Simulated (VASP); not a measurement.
Output of a VASP run:

OUTCAR:
```
 ion  position               nearest neighbor table
   1  0.500  0.500  0.000-   7 1.78   7 1.78   5 1.79   6 1.79   3 1.82   4 1.82
   2  0.000  0.000  0.000-   5 1.93   6 1.93   4 2.18   3 2.18   4 2.18   3 2.18
   3  0.794  0.500  0.294-   1 1.82   2 2.18   2 2.18
   4  0.206  0.500  0.706-   1 1.82   2 2.18   2 2.18
   5  0.260  0.260  0.000-   1 1.79   2 1.93
   6  0.740  0.740  0.000-   1 1.79   2 1.93
   7  0.500  0.000  0.500-   1 1.78   1 1.78
  LATTYP: Found a body centered orthorhombic cell.
 ALAT       =     3.5547300000
 B/A-ratio  =     1.7363006473
 C/A-ratio  =     2.0953630796
 Subroutine PRICEL returns:
 Original cell was already a primitive cell.
 Subroutine GETGRP returns: Found  8 space group operations
The static configuration has the point symmetry D_2h.
The dynamic configuration has the point symmetry D_2h.
The overall configuration has the point symmetry D_2h.
 Subroutine INISYM returns: Found  8 space group operations
 Subroutine IBZKPT returns following result:
 Found     18 irreducible k-points:

 Following reciprocal coordinates:
            Coordinates               Weight
  0.000000  0.000000  0.000000      1.000000
  0.250000 -0.000000  0.000000      4.000000
  0.500000 -0.000000  0.000000      2.000000
 -0.000000  0.250000  0.000000      4.000000
  0.250000  0.250000  0.000000      8.000000
  0.500000  0.250000  0.000000      8.000000
 -0.250000  0.250000  0.000000      4.000000
 -0.000000  0.500000  0.000000      2.000000
  0.250000  0.500000  0.000000      8.000000
  0.500000  0.500000  0.000000      2.000000
  0.250000  0.250000  0.250000      2.000000
 -0.250000  0.250000  0.250000      2.000000
  0.500000  0.500000  0.250000      4.000000
 -0.250000  0.500000  0.250000      4.000000
  0.250000 -0.250000  0.250000      2.000000
  0.500000 -0.250000  0.250000      4.000000
 -0.250000 -0.250000  0.250000      2.000000
  0.500000  0.500000  0.500000      1.000000
   k-points           NKPTS =     18   k-points in BZ     NKDIM =     18   number of bands    NBANDS=     29
   number of dos      NEDOS =    301   number of ions     NIONS =      7
   total plane-waves  NPLWV =  46656
   dimension x,y,z NGX =    36 NGY =   36 NGZ =   36
   dimension x,y,z NGXF=    72 NGYF=   72 NGZF=   72
   ions per type =               1   1   5
   PREC   = accura    normal or accurate (medium, high low for compatibility)
   ISTART =      0    job   : 0-new  1-cont  2-samecut
   ICHARG =      2    charge: 1-file 2-atom 10-const
   ISPIN  =      2    spin polarized calculation?
   LNONCOLLINEAR =      F non collinear calculations
   LSORBIT =      F    spin-orbit coupling
   INIWAV =      1    electr: 0-lowe 1-rand  2-diag
   ENCUT  =  400.0 eV  29.40 Ry    5.42 a.u.   8.40  8.40  8.40*2*pi/ulx,y,z
   NELM   =    100;   NELMIN=  2; NELMDL= -5     # of ELM steps
   EDIFF  = 0.1E-05   stopping-criterion for ELM
   LREAL  =      F    real-space projection
   NLSPLINE    = F    spline interpolate recip. space projectors
   LMAXMIX     =    4 max onsite mixed and CHGCAR
   VOSKOWN=      0    Vosko Wilk Nusair interpolation
   EDIFFG = 0.1E-04   stopping-criterion for IOM
   NSW    =      0    number of steps for IOM
   NBLOCK =      1;   KBLOCK =      1    inner block; outer block
   IBRION =     -1    ionic relax: 0-MD 1-quasi-New 2-CG
   NFREE  =      0    steps in history (QN), initial steepest desc. (CG)
   ISIF   =      2    stress and relaxation
   ISYM   =      2    0-nonsym 1-usesym 2-fastsym
   TEIN   =    0.0    initial temperature
   TEBEG  =    0.0;   TEEND  =   0.0 temperature during run
   SMASS  =  -3.00    Nose mass-parameter (am)
   PSTRESS=    0.0 pullay stress
   NELECT =      46.0000    total number of electrons
   EFERMI =   0.00;   METHOD = LEGACY
   ISMEAR =    -1;   SIGMA  =   0.05  broadening in eV -4-tet -1-fermi 0-gaus
   IALGO  =     38    algorithm
   LDIAG  =      T    sub-space diagonalisation (order eigenvalues)
   IMIX   =      4    mixing-type and parameters
     AMIX     =   0.40;   BMIX     =  1.00
...
```

**OSZICAR**
```
       N       E                     dE             d eps       ncg     rms          rms(c)
DAV:   1     0.436096536895E+03    0.43610E+03   -0.21271E+04  2088   0.134E+03
DAV:   2    -0.458333949389E+01   -0.44068E+03   -0.41453E+03  2492   0.385E+02
DAV:   3    -0.452007933990E+02   -0.40617E+02   -0.40216E+02  2418   0.138E+02
DAV:   4    -0.461747022171E+02   -0.97391E+00   -0.96756E+00  2407   0.241E+01
DAV:   5    -0.462046108320E+02   -0.29909E-01   -0.29897E-01  2471   0.415E+00    0.175E+01
DAV:   6    -0.428397896996E+02    0.33648E+01   -0.31970E+01  2965   0.496E+01    0.210E+01
DAV:   7    -0.425335656200E+02    0.30622E+00   -0.18802E+00  2781   0.229E+01    0.109E+01
DAV:   8    -0.424487830442E+02    0.84783E-01   -0.28202E-01  2972   0.571E+00    0.583E+00
DAV:   9    -0.424269375236E+02    0.21846E-01   -0.90638E-02  2374   0.261E+00    0.924E-01
DAV:  10    -0.424274354237E+02   -0.49790E-03   -0.20375E-02  2951   0.204E+00    0.289E-01
DAV:  11    -0.424278710284E+02   -0.43560E-03   -0.33245E-03  2745   0.433E-01    0.128E-01
DAV:  12    -0.424282228530E+02   -0.35182E-03   -0.14286E-03  3001   0.164E-01    0.783E-02
DAV:  13    -0.424282095709E+02    0.13282E-04   -0.58300E-05  3035   0.824E-02    0.463E-02
DAV:  14    -0.424282438533E+02   -0.34282E-04   -0.10700E-04  2698   0.611E-02    0.241E-02
DAV:  15    -0.424282576014E+02   -0.13748E-04   -0.13086E-05  2888   0.397E-02    0.112E-02
DAV:  16    -0.424282590452E+02   -0.14438E-05   -0.49664E-06  1944   0.150E-02    0.495E-03
DAV:  17    -0.424282602084E+02   -0.11631E-05   -0.11733E-06  1486   0.765E-03    0.226E-03
DAV:  18    -0.424282604445E+02   -0.23614E-06   -0.27240E-07  1434   0.409E-03
   1 F= -.42428260E+02 E0= -.42425329E+02  d E =-.586296E-02  mag=     4.0000
```

OUTCAR:
```
------------------------ aborting loop because EDIFF is reached ----------------------------------------
  FORCE on cell =-STRESS in cart. coord.  units (eV):
  Direction    XX          YY          ZZ          XY          YZ          ZX
  --------------------------------------------------------------------------------------
  Total       -5.2094873     -5.1192735     -5.4634104      0.0000000      0.0000000      0.0000000
  in kB     -102.1483814   -100.3794557   -107.1273416      0.0000000      0.0000000      0.0000000
  external PRESSURE =    -103.2183929 kB  Pullay stress =       0.0000000 kB
  volume of cell :       81.71
      direct lattice vectors                 reciprocal lattice vectors
    -1.777365000  3.086040000  3.724225000     0.000000000  0.162019935  0.134256120
     1.777365000 -3.086040000  3.724225000     0.281315318  0.000000000  0.134256120
     1.777365000  3.086040000 -3.724225000     0.281315318  0.162019935  0.000000000
 POSITION                                       TOTAL-FORCE (eV/Angst)
 -----------------------------------------------------------------------------------
      0.00000      0.00000      3.72423         0.000000     -0.000000     -0.000000
      0.00000      0.00000      0.00000         0.000000     -0.000000     -0.000000
     -0.00000      1.81521      3.72422         0.000000      0.193642      0.000000
      1.77737      1.27083      0.00000         0.000000     -0.193642     -0.000000
      0.00000      0.00000      1.93339        -0.000000     -0.000000     -0.309140
      0.00000      0.00000      5.51506        -0.000000     -0.000000      0.309140
      0.00000      3.08604      0.00000         0.000000     -0.000000      0.000000
 -----------------------------------------------------------------------------------
    total drift:                                0.000000      0.000000     -0.000000
  FREE ENERGIE OF THE ION-ELECTRON SYSTEM (eV)
  ---------------------------------------------------
  free  energy   TOTEN  =       -42.4282604445 eV

  energy  without entropy=      -42.4223974884  energy(sigma->0) =      -42.42532897

 total charge

# of ion       s       p       d       tot
------------------------------------------
    1        0.288   0.397   0.000   0.685
    2        0.240   0.300   6.048   6.588
    3        1.767   4.409   0.000   6.176
    4        1.767   4.409   0.000   6.176
    5        1.765   4.430   0.000   6.195
    6        1.765   4.430   0.000   6.195
    7        1.766   4.481   0.000   6.247
--------------------------------------------------
tot          9.356  22.856   6.048  38.261

 magnetization (x)

# of ion       s       p       d       tot
------------------------------------------
    1        0.003   0.004   0.000   0.007
    2        0.018   0.014   3.631   3.664
    3        0.005   0.050   0.000   0.055
    4        0.005   0.050   0.000   0.055
    5        0.003   0.052   0.000   0.055
    6        0.003   0.052   0.000   0.055
    7        0.000   0.003   0.000   0.003
--------------------------------------------------
tot          0.038   0.225   3.631   3.894
```
(Selected blocks of OUTCAR.)

**POSCAR**
```
AlFeF5
1
   -1.7773650000     3.0860400000     3.7242250000
    1.7773650000    -3.0860400000     3.7242250000
    1.7773650000     3.0860400000    -3.7242250000
Al Fe F
1 1 5
Direct
  0.5000000000   0.5000000000   0.0000000000
  0.0000000000   0.0000000000   0.0000000000
  0.7941000000   0.5000000000   0.2941000000
  0.2059000000   0.5000000000   0.7059000000
  0.2595700000   0.2595700000   0.0000000000
  0.7404300000   0.7404300000   0.0000000000
  0.5000000000   0.0000000000   0.5000000000
```

### Question
Write an INCAR and KPOINTS that could have produced this output.

### Answer
One answer among several that fit: the input of the run itself, PBEsol GGA, plane waves, VASP's PBE PAW potentials (set 64).

INCAR:
```
SYSTEM = AlFeF5
PREC = Accurate; ENCUT = 400; LREAL = .FALSE.
LASPH = .TRUE.
EDIFF = 1E-6; NELM = 100; ALGO = Normal
LMAXMIX = 4
ISMEAR = -1; SIGMA = 0.05
GGA = PS
ISPIN = 2
ISIF = 2
LWAVE = .FALSE.; LCHARG = .FALSE.; LORBIT = 11
```

**KPOINTS**
```
Automatic mesh
0
Gamma
4 4 4
0 0 0
```

POTCAR, in this order: Al Fe F (PBE.64 set). Program: vasp_std. The INCAR's line for the spin-polarised start is left out here.

At this cut-off the stress carries a Pulay error, which pulls relaxed volumes low. The run has a spin-polarised start. Other spin orders were not tried in this run.

The structure comes from a computed database's AlFeF5 entry (Immm); how it stands against other phases isn't given here. The cell was not relaxed at this level. The k-mesh is coarse (spacing up to 0.51 per Å, 2π included), so the numbers may not be converged in it.
